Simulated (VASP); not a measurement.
Method: r2SCAN meta-GGA, VASP's PBE PAW potentials (set 64) (plane waves; VASP).

VASP input:

File KPOINTS:
```
Automatic mesh
0
gamma
8 8 8
```

### INCAR
```
! general
SYSTEM   =  Sn
PREC     =  Accurate
ENCUT    =  500   ! plane-wave cut-off (eV)
LREAL    =  F
LASPH    =  T

! electronic loop
EDIFF    =  1E-6
NELM     =  100   ! most electronic steps
ALGO     =  Normal
LMAXMIX  =  4
LMIXTAU  =  T

! smearing
ISMEAR   =  0   ! Gaussian
SIGMA    =  0.05   ! width (eV)

! functional
METAGGA  =  R2SCAN

! ions
IBRION   =  2
NSW      =  40
ISIF     =  3
EDIFFG   =  -0.02
PSTRESS  =  450   ! kbar

! output
LWAVE    =  F
LCHARG   =  F
```

File POSCAR:
```
Sn
1.0
  0.0000000000   2.9478156439   2.9478156439
  2.9478156439   0.0000000000   2.9478156439
  2.9478156439   2.9478156439   0.0000000000
Sn
2
Cartesian
  0.0000000000   0.0000000000   0.0000000000
  1.4739078219   1.4739078219   1.4739078219
```

POTCAR, in this order: Sn_d (PBE.64 set). Program: vasp_std.

Output of the run:

File OSZICAR:
```
       N       E                     dE             d eps       ncg     rms          rms(c)
DAV:   1     0.165828574118E+03    0.16583E+03   -0.15235E+04  1052   0.250E+03
DAV:   2    -0.332339360441E+02   -0.19906E+03   -0.19640E+03  1044   0.455E+02
DAV:   3    -0.517306935462E+02   -0.18497E+02   -0.18360E+02  1160   0.148E+02
DAV:   4    -0.522916364134E+02   -0.56094E+00   -0.55987E+00  1186   0.279E+01
DAV:   5    -0.523138596970E+02   -0.22223E-01   -0.22222E-01  1408   0.510E+00    0.718E+00
DAV:   6    -0.481716987013E+02    0.41422E+01   -0.12915E+00  1270   0.217E+01    0.325E+00
DAV:   7    -0.482310926798E+02   -0.59394E-01   -0.48808E-01  1320   0.102E+01    0.137E+00
DAV:   8    -0.481175116399E+02    0.11358E+00   -0.20791E-01  1080   0.604E+00    0.279E-01
DAV:   9    -0.481258152373E+02   -0.83036E-02   -0.91376E-03  1128   0.987E-01    0.200E-01
DAV:  10    -0.481236173077E+02    0.21979E-02   -0.13265E-03  1280   0.569E-01    0.125E-01
DAV:  11    -0.481320124405E+02   -0.83951E-02   -0.59219E-03  1058   0.853E-01    0.586E-02
DAV:  12    -0.481320662818E+02   -0.53841E-04   -0.45203E-04  1124   0.296E-01    0.262E-02
DAV:  13    -0.481321825930E+02   -0.11631E-03   -0.34133E-05  1270   0.733E-02    0.197E-02
DAV:  14    -0.481322449521E+02   -0.62359E-04   -0.24732E-05  1238   0.809E-02    0.117E-02
DAV:  15    -0.481322881818E+02   -0.43230E-04   -0.83451E-06   844   0.384E-02    0.636E-03
DAV:  16    -0.481322915107E+02   -0.33289E-05   -0.28710E-06   826   0.238E-02    0.368E-03
DAV:  17    -0.481322944095E+02   -0.28988E-05   -0.68338E-07   800   0.980E-03    0.921E-04
DAV:  18    -0.481322943083E+02    0.10119E-06   -0.65838E-08   522   0.395E-03
   1 F= -.33743219E+02 E0= -.33743218E+02  d E =-.337432E+02
       N       E                     dE             d eps       ncg     rms          rms(c)
DAV:   1    -0.877371128759E+02   -0.39605E+02   -0.59848E+02  1390   0.343E+02    0.429E+01
DAV:   2    -0.457400586268E+02    0.41997E+02   -0.85010E+01  1210   0.330E+02    0.147E+01
DAV:   3    -0.415254076706E+02    0.42147E+01   -0.11103E+01  1490   0.639E+01    0.542E+00
DAV:   4    -0.405540030558E+02    0.97140E+00   -0.20643E+00  1644   0.237E+01    0.142E+00
DAV:   5    -0.408596172803E+02   -0.30561E+00   -0.64675E-01  1330   0.147E+01    0.817E-01
DAV:   6    -0.405664485575E+02    0.29317E+00   -0.44315E-01  1328   0.130E+01    0.101E+00
DAV:   7    -0.406624285031E+02   -0.95980E-01   -0.39103E-01  1176   0.993E+00    0.313E-01
DAV:   8    -0.408699659509E+02   -0.20754E+00   -0.10256E-01  1052   0.255E+00    0.248E-01
DAV:   9    -0.408742369444E+02   -0.42710E-02   -0.26497E-03  1468   0.662E-01    0.181E-01
DAV:  10    -0.408678408909E+02    0.63961E-02   -0.87766E-04  1054   0.332E-01    0.682E-02
DAV:  11    -0.408758583246E+02   -0.80174E-02   -0.43729E-03  1044   0.525E-01    0.816E-02
DAV:  12    -0.408760166749E+02   -0.15835E-03   -0.15563E-04  1080   0.132E-01    0.318E-02
DAV:  13    -0.408760222398E+02   -0.55649E-05   -0.26628E-05  1136   0.626E-02    0.130E-02
DAV:  14    -0.408760229544E+02   -0.71462E-06   -0.79656E-06   940   0.437E-02
   2 F= -.30895312E+02 E0= -.30894826E+02  d E =0.284791E+01
       N       E                     dE             d eps       ncg     rms          rms(c)
DAV:   1    -0.701221649583E+02   -0.29246E+02   -0.69322E+02  1096   0.749E+02    0.253E+01
DAV:   2    -0.536992506243E+02    0.16423E+02   -0.35289E+01  1316   0.105E+02    0.125E+01
DAV:   3    -0.469887964324E+02    0.67105E+01   -0.17196E+01  1390   0.709E+01    0.281E+00
DAV:   4    -0.473220080746E+02   -0.33321E+00   -0.18419E+00  1198   0.156E+01    0.718E-01
DAV:   5    -0.473619757033E+02   -0.39968E-01   -0.25530E-01  1126   0.683E+00    0.856E-01
DAV:   6    -0.471526275357E+02    0.20935E+00   -0.27470E-01  1086   0.710E+00    0.473E-01
DAV:   7    -0.473072869239E+02   -0.15466E+00   -0.12155E-01  1046   0.308E+00    0.115E-01
DAV:   8    -0.473526167119E+02   -0.45330E-01   -0.26005E-02  1066   0.188E+00    0.828E-02
DAV:   9    -0.473541186849E+02   -0.15020E-02   -0.11910E-03  1074   0.405E-01    0.493E-02
DAV:  10    -0.473547333921E+02   -0.61471E-03   -0.52289E-04  1228   0.249E-01    0.216E-02
DAV:  11    -0.473547292378E+02    0.41543E-05   -0.10513E-04  1078   0.153E-01    0.143E-02
DAV:  12    -0.473549794589E+02   -0.25022E-03   -0.70773E-05  1052   0.121E-01    0.677E-03
DAV:  13    -0.473549760554E+02    0.34036E-05   -0.32606E-06   860   0.235E-02    0.642E-03
DAV:  14    -0.473549811408E+02   -0.50855E-05   -0.77224E-07   764   0.120E-02    0.382E-03
DAV:  15    -0.473549794725E+02    0.16683E-05   -0.98517E-07   792   0.155E-02    0.862E-04
DAV:  16    -0.473549805339E+02   -0.10614E-05   -0.14335E-07   522   0.548E-03    0.261E-04
DAV:  17    -0.473549803358E+02    0.19809E-06   -0.25321E-08   522   0.251E-03
   3 F= -.33932280E+02 E0= -.33932132E+02  d E =-.189061E+00
       N       E                     dE             d eps       ncg     rms          rms(c)
DAV:   1    -0.472765519263E+02    0.78429E-01   -0.32382E-01  1168   0.113E+01    0.692E-01
DAV:   2    -0.472637488381E+02    0.12803E-01   -0.21049E-02  1340   0.296E+00    0.311E-01
DAV:   3    -0.472606739181E+02    0.30749E-02   -0.75618E-03  1352   0.170E+00    0.622E-02
DAV:   4    -0.472605906435E+02    0.83275E-04   -0.59990E-04  1044   0.274E-01    0.148E-02
DAV:   5    -0.472605989132E+02   -0.82697E-05   -0.22007E-04  1046   0.191E-01    0.101E-02
DAV:   6    -0.472606635089E+02   -0.64596E-04   -0.14919E-04  1044   0.156E-01    0.632E-03
DAV:   7    -0.472607180967E+02   -0.54588E-04   -0.53032E-05  1046   0.896E-02    0.342E-03
DAV:   8    -0.472607307183E+02   -0.12622E-04   -0.68771E-06   816   0.258E-02    0.736E-04
DAV:   9    -0.472607326051E+02   -0.18868E-05   -0.41739E-07   562   0.103E-02    0.748E-04
DAV:  10    -0.472607313254E+02    0.12797E-05   -0.16494E-07   522   0.700E-03    0.185E-04
DAV:  11    -0.472607318113E+02   -0.48592E-06   -0.32093E-08   522   0.322E-03
   4 F= -.33935037E+02 E0= -.33934854E+02  d E =-.191818E+00
       N       E                     dE             d eps       ncg     rms          rms(c)
DAV:   1    -0.472310834279E+02    0.29648E-01   -0.34583E-02  1162   0.372E+00    0.226E-01
DAV:   2    -0.472297179499E+02    0.13655E-02   -0.22274E-03  1340   0.962E-01    0.101E-01
DAV:   3    -0.472293964469E+02    0.32150E-03   -0.81142E-04  1352   0.558E-01    0.203E-02
DAV:   4    -0.472293905214E+02    0.59255E-05   -0.64295E-05  1044   0.902E-02    0.485E-03
DAV:   5    -0.472293975147E+02   -0.69933E-05   -0.23410E-05  1046   0.626E-02    0.335E-03
DAV:   6    -0.472294001891E+02   -0.26743E-05   -0.15912E-05  1044   0.514E-02    0.210E-03
DAV:   7    -0.472294089299E+02   -0.87408E-05   -0.57164E-06   814   0.300E-02    0.126E-03
DAV:   8    -0.472294095503E+02   -0.62046E-06   -0.74574E-07   790   0.968E-03
   5 F= -.33935221E+02 E0= -.33935027E+02  d E =-.192002E+00
```

OUTCAR:
```
------------------------ aborting loop because EDIFF is reached ----------------------------------------
  FORCE on cell =-STRESS in cart. coord.  units (eV):
  Direction    XX          YY          ZZ          XY          YZ          ZX
  --------------------------------------------------------------------------------------
  Total       13.2971159     13.2971159     13.2971159     -0.0000000      0.0000000     -0.0000000
  in kB      450.0990749    450.0990749    450.0990749     -0.0000000      0.0000000     -0.0000000
  external PRESSURE =       0.0990749 kB  Pullay stress =     450.0000000 kB
  volume of cell :       47.33
      direct lattice vectors                 reciprocal lattice vectors
    -0.000000000  2.871066865  2.871066865    -0.174151291  0.174151291  0.174151291
     2.871066865  0.000000000  2.871066865     0.174151291 -0.174151291  0.174151291
     2.871066865  2.871066865  0.000000000     0.174151291  0.174151291 -0.174151291
 POSITION                                       TOTAL-FORCE (eV/Angst)
 -----------------------------------------------------------------------------------
      0.00000      0.00000      0.00000         0.000000      0.000000      0.000000
      1.43553      1.43553      1.43553        -0.000000     -0.000000     -0.000000
 -----------------------------------------------------------------------------------
    total drift:                                0.000000     -0.000000      0.000000
  FREE ENERGIE OF THE ION-ELECTRON SYSTEM (eV)
  ---------------------------------------------------
  free  energy   TOTEN  =       -47.2294095503 eV

  energy  without entropy=      -47.2290232005  energy(sigma->0) =      -47.22921638
  enthalpy is  TOTEN    =       -33.9352205761 eV   P V=       13.2941889743

 reached required accuracy - stopping structural energy minimisation
```
(Selected blocks of OUTCAR.)

CONTCAR:
```
Sn
   1.00000000000000
    -0.0000000000000000    2.8710668646150301    2.8710668646150301
     2.8710668646150301    0.0000000000000000    2.8710668646150301
     2.8710668646150301    2.8710668646150301    0.0000000000000000
  Sn
     2
Direct
     0.0000000000000000    0.0000000000000000    0.0000000000000000
     0.2500000000000000    0.2500000000000000    0.2500000000000000
```

Energy and stress use the plane-wave basis of the starting cell.

The compound is Sn in the diamond structure, grey tin, stable below 13 °C at ambient pressure. This run relaxes it under an external pressure of 45 GPa, where the diamond structure is hypothetical: real tin takes denser, metallic phases under such pressure. Symmetry was kept, so distortions that lower it aren't found.
